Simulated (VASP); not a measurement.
Consider the following.

```
Y
1.0
    3.70704     0.00000     0.00000
   -1.85352     3.21039     0.00000
    0.00000     0.00000     5.98322
Y
2
Cartesian
  0.00000   2.14026   1.49581
  1.85352   1.07013   4.48742
```

All values below come from PBE GGA, VASP's PBE PAW potentials (set 64) (plane waves; VASP). Run with 420 eV cut-off, 17×17×10 Γ-centred mesh, first-order Methfessel-Paxton smearing of 0.20 eV, potentials Y_sv.

Energy and stress use the plane-wave basis of the starting cell. The run has a spin-polarised start.

### Question
The ions, cell shape and volume are relaxed. Give the cell that the relaxation ends in.

### Answer

```
Y
1.0
    3.65284     0.00000     0.00000
   -1.82642     3.16346     0.00000
    0.00000     0.00000     5.66957
Y
2
Direct
  0.33333   0.66667   0.25000
  0.66667   0.33333   0.75000
```
Space group P6_3/mmc (194), at a tolerance of 0.03 Å. The cell ends with 0.00 μB, on the sites 0.00 0.00 μB.

### Question
How do energy and volume change from the first to the last step?

### Answer
The energy (σ→0) changes by -31.7 meV/atom and the volume by -8.0 %, in 7 ionic steps.

| step | E(σ→0) (eV) | max force (eV/Å) | pressure (GPa) | volume (Å³) |
|---|---|---|---|---|
| 1 | -12.8026 | 0.000 | -2.85 | 71.21 |
| 2 | -12.8589 | 0.000 | 0.39 | 64.88 |
| 3 | -12.8592 | 0.000 | 0.13 | 65.30 |
| 4 | -12.8644 | 0.000 | 0.18 | 65.22 |
| 5 | -12.8657 | 0.000 | 0.23 | 65.16 |
| 6 | -12.8659 | 0.000 | -0.08 | 65.65 |
| 7 | -12.8660 | 0.000 | 0.00 | 65.52 |

The structure comes from a computed database's Y entry; how it stands against other phases isn't given here. The starting cell was scaled on purpose, so the changes in energy and volume measure that start, not an error of the entry. Symmetry was kept, so distortions that lower it aren't found. The run is one of a series of settings (EDIFF = 1E-09, EDIFFG = -0.005, ENCUT = 420, IBRION = 2, ISIF = 3, NSW = 50, KPOINTS 17×17×10 Γ-centred mesh against the base run), some of them coarse on purpose.
